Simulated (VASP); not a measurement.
# TlAg2Br3 (P1) in VASP: single point with PBEsol

Aim: the single point of TlAg2Br3 with PBEsol.

Program: VASP 6.6.1. These are calculated values, not measurements. Logs are shortened: lines on timing, memory, paths and dates and some standing lists are left out, and cuts for length are marked.

### Step 1. The cell of the first run

The typed cell holds 6 atoms: a = 7.516 Å, b = 7.518 Å, c = 7.480 Å, α = 146.09°, β = 133.74°, γ = 59.08°.

### Step 2. Single point, PBEsol

File INCAR:

```
SYSTEM = TlAg2Br3
  PREC = Accurate
  ENCUT = 500
  EDIFF = 1E-6
  ISMEAR = -1
  SIGMA = 0.05
  LREAL = .FALSE.
  LASPH = .TRUE.
  NELM = 120
  ALGO = Normal
  ISIF = 2
  LWAVE = .FALSE.
  LCHARG = .TRUE.
  GGA = PS
  LELF = .TRUE.
  LVHAR = .TRUE.
  NBANDS = 37
  GGA_COMPAT = .FALSE.
```

File KPOINTS:

```
regular mesh
0
G
  6 6 6
  0 0 0
```

File POSCAR:

```
TlAg2Br3
1.0
   -2.2201765156      2.9652691924      6.5401234692
    2.2222731838     -2.9685077161      6.5394724322
    2.1507657702      2.9252197677     -6.5394728588
Tl Ag Br
1 2 3
Direct
   -0.0011856512     -0.0586791019     -0.0596432047
    0.6992705279      0.6525605496     -0.0206859073
    0.3258332607      0.2797549114     -0.0218490610
    0.5057193387      0.2453681851      0.7510532148
    0.2042162498      0.6411158297      0.4590643596
    0.8177667075      0.2549478230      0.4591390097
```

Potentials or basis: VASP PAW PBE potentials, release 64 (Tl_d, Ag, Br).

The run is started by

```
cat potpaw_PBE.64/Tl_d/POTCAR potpaw_PBE.64/Ag/POTCAR potpaw_PBE.64/Br/POTCAR > POTCAR
mpirun -np 1 vasp_std > vasp.out
```

OUTCAR:

```text
SYSTEM = TlAg2Br3
   PREC = Accurate
   ENCUT = 500
   EDIFF = 1E-6
   ISMEAR = -1
   LREAL = .FALSE.
   LASPH = .TRUE.
   NELM = 120
   ISIF = 2
   GGA = PS

 ion  position               nearest neighbor table
   1  0.999  0.941  0.940-   4 3.22   4 3.24   6 3.32   5 3.32   6 3.36   5 3.36
   2  0.699  0.653  0.979-   4 2.62   6 2.63   6 2.76   5 2.94   5 2.96
   3  0.326  0.280  0.978-   4 2.62   5 2.63   5 2.76   6 2.94   6 2.95
   4  0.506  0.245  0.751-   3 2.62   2 2.62   1 3.22   1 3.24
   5  0.204  0.641  0.459-   3 2.63   3 2.76   2 2.94   2 2.96   1 3.32   1 3.36
   6  0.818  0.255  0.459-   2 2.63   2 2.76   3 2.94   3 2.95   1 3.32   1 3.36

  LATTYP: Found a triclinic cell.
 ALAT       =    11.2467696766
 B/A-ratio  =     0.5237857716
 C/A-ratio  =     1.1629647309
 COS(alpha) =     0.0001390295
 COS(beta)  =     0.5816232200
 COS(gamma) =     0.7899745419

  Lattice vectors:

 A1 = (  -2.2916839292,   8.8589966762,  -6.5388218218)
 A2 = (  -0.0694107454,   5.8904889601,   0.0006506104)
 A3 = (  -0.0020966682,   0.0032385237, -13.0795959014)

Analysis of symmetry for initial positions (statically):
=====================================================================
 Subroutine PRICEL returns:
 Original cell was already a primitive cell.

 Routine SETGRP: Setting up the symmetry group for a
 triclinic supercell.

 Subroutine GETGRP returns: Found  1 space group operations
 (whereof  1 operations were pure point group operations)
 out of a pool of  2 trial point group operations.

The static configuration has the point symmetry C_1 .

Analysis of symmetry for dynamics (positions and initial velocities):
=====================================================================
 Subroutine PRICEL returns:
 Original cell was already a primitive cell.

 Routine SETGRP: Setting up the symmetry group for a
 triclinic supercell.

 Subroutine GETGRP returns: Found  1 space group operations
 (whereof  1 operations were pure point group operations)
 out of a pool of  2 trial point group operations.

The dynamic configuration has the point symmetry C_1 .

 Subroutine INISYM returns: Found  1 space group operations
 (whereof  1 operations are pure point group operations),
 and found     1 'primitive' translations

----------------------------------------------------------------------------------------

                                     Primitive cell

  volume of cell :     168.4412

  direct lattice vectors                    reciprocal lattice vectors
    -2.220176516  2.965269192  6.540123469     0.001680596  0.169776548  0.076496729
     2.222273184 -2.968507716  6.539472432     0.228700529  0.002686459  0.076418966
     2.150765770  2.925219768 -6.539472859     0.230381278  0.172479898  0.000005776

  length of vectors
     7.516330231  7.517661595  7.479800088     0.186222045  0.241145200  0.287793065

  position of ions in fractional coordinates (direct lattice)
     0.998814349  0.941320898  0.940356795
     0.699270528  0.652560550  0.979314093
     0.325833261  0.279754911  0.978150939
     0.505719339  0.245368185  0.751053215
     0.204216250  0.641115830  0.459064360
     0.817766707  0.254947823  0.459139010

  ion indices of the primitive-cell ions
   primitive index   ion index
                 1           1
                 2           2
                 3           3
                 4           4
                 5           5
                 6           6

----------------------------------------------------------------------------------------

 KPOINTS: regular mesh

Automatic generation of k-mesh.
 Grid dimensions read from file:
 generate k-points for:    6    6    6

 Generating k-lattice:

  Cartesian coordinates                     Fractional coordinates (reciprocal lattice)
     0.000280099  0.028296091  0.012749455     0.166666667 -0.000000000  0.000000000
     0.038116755  0.000447743  0.012736494     0.000000000  0.166666667  0.000000000
     0.038396880  0.028746650  0.000000963     0.000000000 -0.000000000  0.166666667

  Length of vectors
     0.031037008  0.040190867  0.047965511

  Shift w.r.t. Gamma in fractional coordinates (k-lattice)
     0.000000000  0.000000000  0.000000000

 Subroutine IBZKPT returns following result:
 ===========================================

 Found    112 irreducible k-points:

 Following reciprocal coordinates:
            Coordinates               Weight
  0.000000  0.000000  0.000000      1.000000
  0.166667 -0.000000  0.000000      2.000000
  0.333333 -0.000000  0.000000      2.000000
  0.500000 -0.000000  0.000000      1.000000
  0.000000  0.166667 -0.000000      2.000000
  0.166667  0.166667  0.000000      2.000000
[... 16 lines left out ...]
  0.333333 -0.000000  0.166667      2.000000
  0.500000 -0.000000  0.166667      2.000000
 [... further k-points ...]
   k-points           NKPTS =    112   k-points in BZ     NKDIM =    112   number of bands    NBANDS=     37
   number of dos      NEDOS =    301   number of ions     NIONS =      6
   total plane-waves  NPLWV = 175616
   dimension x,y,z NGX =    56 NGY =   56 NGZ =   56
   dimension x,y,z NGXF=   112 NGYF=  112 NGZF=  112
   ions per type =               1   2   3
   NGX,Y,Z   is equivalent  to a cutoff of  12.39, 12.38, 12.45 a.u.
   NGXF,Y,Z  is equivalent  to a cutoff of  24.77, 24.77, 24.89 a.u.
 SYSTEM =  TlAg2Br3
   PREC   = accura    normal or accurate (medium, high low for compatibility)
   ISTART =      0    job   : 0-new  1-cont  2-samecut
   ICHARG =      2    charge: 1-file 2-atom 10-const
   ISPIN  =      1    spin polarized calculation?
   LNONCOLLINEAR =      F non collinear calculations
   LSORBIT =      F    spin-orbit coupling
   LASPH  =      T    aspherical Exc in radial PAW
   ENCUT  =  500.0 eV  36.75 Ry    6.06 a.u.  13.70 13.71 13.64*2*pi/ulx,y,z
   NELM   =    120;   NELMIN=  2; NELMDL= -5     # of ELM steps
   EDIFF  = 0.1E-05   stopping-criterion for ELM
   LREAL  =      F    real-space projection
   EDIFFG = 0.1E-04   stopping-criterion for IOM
   NSW    =      0    number of steps for IOM
   IBRION =     -1    ionic relax: 0-MD 1-quasi-New 2-CG
   NFREE  =      0    steps in history (QN), initial steepest desc. (CG)
   ISIF   =      2    stress and relaxation
   ISYM   =      2    0-nonsym 1-usesym 2-fastsym
   POTIM  = 0.5000    time-step for ionic-motion
   TEBEG  =    0.0;   TEEND  =   0.0 temperature during run
   PSTRESS=    0.0 pullay stress
   NELECT =      56.0000    total number of electrons
   NUPDOWN=      -1.0000    fix difference up-down
   EMIN   =  10.00;   EMAX   =-10.00  energy-range for DOS
   EFERMI =   0.00;   METHOD = LEGACY
   ISMEAR =    -1;   SIGMA  =   0.05  broadening in eV -4-tet -1-fermi 0-gaus
   EFERMI_NEDOS =   21; number of points for ismear=-14 and -15
   IALGO  =     38    algorithm
   IMIX   =      4    mixing-type and parameters
     AMIX     =   0.40;   BMIX     =  1.00
     AMIX_MAG =   1.60;   BMIX_MAG =  1.00
  volume/ion in A,a.u.               =      28.07       189.45
  Fermi-wavevector in a.u.,A,eV,Ry     =   1.134109  2.143155 17.499851  1.286203
  Thomas-Fermi vector in A             =   2.270812
   LORBIT       =      0    0 simple, 1 ext, 2 COOP (PROOUT), +10 PAW based schemes
   GGA     = PS    functional components
   LHFCALC =     F    Hartree Fock is set to
   AEXX    =    0.0000 exact exchange contribution
   IVDW    =     0    specifies the selected vdW correction
   LEPSILON=     F    determine dielectric tensor
   LRPA    =     F    only Hartree local field effects (RPA)
 non-spin polarized calculation
  energy-cutoff  :      500.00
  volume of cell :      168.44
 maximum number of plane-waves:      4294
   NGX = 27   NGY = 27   NGZ = 27

 number of electron      55.9999998 magnetization

 Free energy of the ion-electron system (eV)
  ---------------------------------------------------
  ext. energy  EPLUGINS =         0.00000000
  ---------------------------------------------------
  free energy    TOTEN  =       -17.39265640 eV

  energy without entropy =      -17.39265639  energy(sigma->0) =      -17.39265639

 E-fermi :   3.6180     XC(G=0):  -9.2923

 val. band max:        2.7370979102   @ k =   0.1667   0.3333   0.3333
 cond. band min:       4.4486290910   @ k =  -0.3333  -0.3333   0.3333
 fundamental gap:      1.7115311809
 Fermi energy:         3.6179902680

 k-point     1 :       0.0000    0.0000    0.0000
  band No.  band energies     occupation
      1     -12.2296      2.00000
      2     -11.8277      2.00000
      3     -11.7307      2.00000
      4      -7.8026      2.00000
      5      -7.7780      2.00000
      6      -7.7508      2.00000
[... 29 lines left out ...]
     36      10.2283      0.00000
     37      10.6495      0.00000

 k-point     2 :       0.1667   -0.0000    0.0000
  band No.  band energies     occupation
      1     -12.1943      2.00000
      2     -11.8459      2.00000
      3     -11.7369      2.00000
      4      -7.8022      2.00000
      5      -7.7779      2.00000
      6      -7.7531      2.00000
[... 29 lines left out ...]
     36      10.1699      0.00000
     37      10.4629      0.00000

 k-point     3 :       0.3333   -0.0000    0.0000
  band No.  band energies     occupation
      1     -12.1022      2.00000
      2     -11.8988      2.00000
      3     -11.7547      2.00000
      4      -7.8013      2.00000
      5      -7.7777      2.00000
      6      -7.7581      2.00000
[... 29 lines left out ...]
     36       9.5755      0.00000
     37       9.9303      0.00000
[... 761 lines left out ...]
 k-point    23 :       0.3333   -0.0000    0.1667
  band No.  band energies     occupation
      1     -11.9711      2.00000
      2     -11.9657      2.00000
      3     -11.7575      2.00000
      4      -7.7848      2.00000
      5      -7.7762      2.00000
      6      -7.7618      2.00000
[... 29 lines left out ...]
     36       9.0646      0.00000
     37       9.4232      0.00000

 k-point    24 :       0.5000   -0.0000    0.1667
  band No.  band energies     occupation
      1     -12.0601      2.00000
      2     -11.8914      2.00000
      3     -11.7553      2.00000
      4      -7.7849      2.00000
      5      -7.7761      2.00000
      6      -7.7619      2.00000
[... 29 lines left out ...]
     36       9.5040      0.00000
     37       9.6393      0.00000

 [... further k-points ...]

------------------------ aborting loop because EDIFF is reached ----------------------------------------

  FORCE on cell =-STRESS in cart. coord.  units (eV):
  Direction    XX          YY          ZZ          XY          YZ          ZX
  --------------------------------------------------------------------------------------
  -------------------------------------------------------------------------------------
  Total       -0.0631680     -0.0355452     -0.0383660      0.0146671      0.0015787     -0.0004804
  in kB       -0.6008409     -0.3380980     -0.3649293      0.1395099      0.0150166     -0.0045698
  external PRESSURE =      -0.4346227 kB  Pullay stress =       0.0000000 kB

 VOLUME and BASIS-vectors are now :
 -----------------------------------------------------------------------------
  energy-cutoff  :      500.00
  volume of cell :      168.44
      direct lattice vectors                 reciprocal lattice vectors
    -2.220176516  2.965269192  6.540123469     0.001680596  0.169776548  0.076496729
     2.222273184 -2.968507716  6.539472432     0.228700529  0.002686459  0.076418966
     2.150765770  2.925219768 -6.539472859     0.230381278  0.172479898  0.000005776

 POSITION                                       TOTAL-FORCE (eV/Angst)
 -----------------------------------------------------------------------------------
      1.89682      2.91819      6.53867         0.002796      0.003791      0.001260
      2.00394      3.00110      2.43652         0.000530     -0.002997     -0.000092
      2.00206      2.99704     -2.43615        -0.000068      0.000833     -0.000868
      1.03783      2.96821      0.00055        -0.003755     -0.001669     -0.000918
      1.95868      0.04526      2.52612         0.000987      0.001963     -0.000838
     -0.26152      3.01117      4.01299        -0.000490     -0.001921      0.001455
 -----------------------------------------------------------------------------------
    total drift:                               -0.000082     -0.000486     -0.000027

  FREE ENERGIE OF THE ION-ELECTRON SYSTEM (eV)
  ---------------------------------------------------
  free  energy   TOTEN  =       -17.3926563960 eV

  energy  without entropy=      -17.3926563923  energy(sigma->0) =      -17.39265639
```

It took 27 min on 1 thread of Intel Xeon 8259CL, shared host; peak memory 0.86 GiB.

Results:

```yaml
Free_energy: -17.3927 eV
Pressure: 0.0 GPa
Largest_force: 0.005 eV/Å
Band_gap_on_the_k_mesh: 1.71 eV (least direct gap 2.35 eV)
```

Forces in eV/Å, atoms in the order of the input:
```
Tl   0.003  0.004  0.001
Ag   0.001 -0.003  0.000
Ag   0.000  0.001 -0.001
Br  -0.004 -0.002 -0.001
Br   0.001  0.002 -0.001
Br   0.000 -0.002  0.001
```

Caveat: the PAW data sets were made with another functional, which shifts forces and pressure a little; spin-orbit coupling is left out, which moves the levels of the heavy elements. A k mesh can miss the band edges.
